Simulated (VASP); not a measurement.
VASP runs on KNbO3 (space group Pm-3m) share one base input (PBE GGA, plane waves, VASP's PBE PAW potentials (set 64)) and change the settings named in each case.

File KPOINTS:
```
Automatic mesh
0
Gamma
  7 7 7
```

### INCAR
```
ALGO = Normal
EDIFF = 1E-6
ENCUT = 400
GGA = PE
ISIF = 2
ISMEAR = -1
LASPH = .TRUE.
LCHARG = .FALSE.
LMAXMIX = 4
LREAL = .FALSE.
LWAVE = .FALSE.
NELM = 100
PREC = Accurate
SIGMA = 0.05
SYSTEM = KNbO3
```

**POSCAR**
```
KNbO3
1
    3.9311580000     0.0000000000     0.0000000000
    0.0000000000     3.9311580000     0.0000000000
    0.0000000000     0.0000000000     3.9311580000
K Nb O
1 1 3
Direct
  0.0000000000   0.0000000000   0.0000000000
  0.5000000000   0.5000000000   0.5000000000
  0.5000000000   0.0000000000   0.5000000000
  0.0000000000   0.5000000000   0.5000000000
  0.5000000000   0.5000000000   0.0000000000
```

POTCAR, in this order: K_sv Nb_sv O (PBE.64 set). Program: vasp_std.

| change | E(σ→0) (eV/atom) | pressure (GPa) | −TS (eV) |
|---|---|---|---|
| base run | -7.7379 | 9.72 | 0.0000 |
| GGA = PS | -8.1352 | [?] | 0.0000 |
| GGA_COMPAT = .FALSE., LNONCOLLINEAR = .TRUE., LSORBIT = .TRUE., MAGMOM = 0.0 0.0 0.0 0.0 0.0 0.0 0.0 0.0 0.0 0.0 0.0 0.0 0.0 0.0 0.0, program vasp_ncl | -7.7543 | 9.73 | 0.0000 |
| KPOINTS 1×1×1 Γ-centred mesh | -3.3640 | 61.94 | -0.2910 |
| LDAU = .TRUE., LDAUJ = 0 0 0, LDAUL = -1 2 -1, LDAUTYPE = 2, LDAUU = 0 1.0 0 | -7.5781 | 10.55 | 0.0000 |

Question: Complete the blanks.

Answer: 
- GGA = PS, pressure (GPa): 3.57

Energies of different potentials or functionals have different zeros.  At 400 eV the pressure can carry a Pulay error.

Left out are runs that ran out of time, are held back, or changed the cell or the kind of run, fixed moments of cells without a moment, rows past the twelfth, gaps on odd meshes, pressures of charged cells and columns that move by less than the noise.

The structure is a typed KNbO3 crystal (Pm-3m). The cell was not relaxed at this level, its lattice was scaled by up to 2.5 %.
